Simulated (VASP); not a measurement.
Data:

```yaml
crystal:
  lattice:
    - [4.67699, 0.00000, 0.00000]
    - [0.00000, 4.67699, 0.00000]
    - [0.00000, 0.00000, 4.67699]
  atoms:
    - { symbol: Ag, position: [0.75000, 0.25000, 0.75000] }
    - { symbol: Ag, position: [0.25000, 0.75000, 0.75000] }
    - { symbol: Ag, position: [0.75000, 0.75000, 0.25000] }
    - { symbol: Ag, position: [0.25000, 0.25000, 0.25000] }
    - { symbol: O, position: [0.00000, 0.00000, 0.00000] }
    - { symbol: O, position: [0.50000, 0.50000, 0.50000] }
```

These are MS2 meta-GGA, VASP's PBE PAW potentials (set 64) (plane waves; VASP) values and carry that method's errors. Run with 520 eV cut-off, 5×5×5 Γ-centred mesh, Gaussian smearing of 0.050 eV, potentials Ag O.

Problem. Give the stress tensor in GPa (positive for a compressed cell).

Solution. 
```
2.82  0.00  0.00
0.00  2.82  0.00
0.00  0.00  2.82
```
The pressure is its mean diagonal, 2.82 GPa.

The compound is Ag2O in the cuprite structure. This cell is one point of a volume scan, at 0.97 of the reference volume.
